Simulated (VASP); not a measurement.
Collinear spin orders of Ni (space group Fm-3m), each at the geometry relaxed in the ferromagnetic state (one order's cell is shown).

```yaml
crystal:
  lattice:
    - [0.00000, 1.73869, 1.73869]
    - [1.73869, 0.00000, 1.73869]
    - [1.73869, 1.73869, 0.00000]
  atoms:
    - { symbol: Ni, position: [0.00000, 0.00000, 0.00000] }
```

Computed with r2SCAN meta-GGA, VASP's PBE PAW potentials (set 64) (plane waves; VASP 6.6.1). Run with 400 eV cut-off, 18×18×18 Γ-centred mesh, Gaussian smearing of 0.050 eV, potentials Ni.

The cells have different k-meshes, which leaves a few meV/atom of noise. The run has a spin-polarised start.

Problem. Which of these orders lies lowest, and by how much: moments alternating along all three axes; moments alternating along a1 (doubled cell); ferromagnetic?

Solution. The order «ferromagnetic» lies lowest, by 89.9 meV/atom. The other entries are one and the same antiferromagnetic order: in the primitive fcc cell, both descriptions give spins that alternate from one close-packed layer to the next, so their energies and moments agree by symmetry.
```tsv
order	energy over the lowest (meV/atom)	largest site moment (μB)
moments alternating along all three axes	89.9	0.47
moments alternating along a1 (doubled cell)	89.9	0.47
ferromagnetic	0.0	0.76
```

The structure comes from a computed database's Ni entry (Fm-3m); how it stands against other phases isn't given here. It was relaxed first.
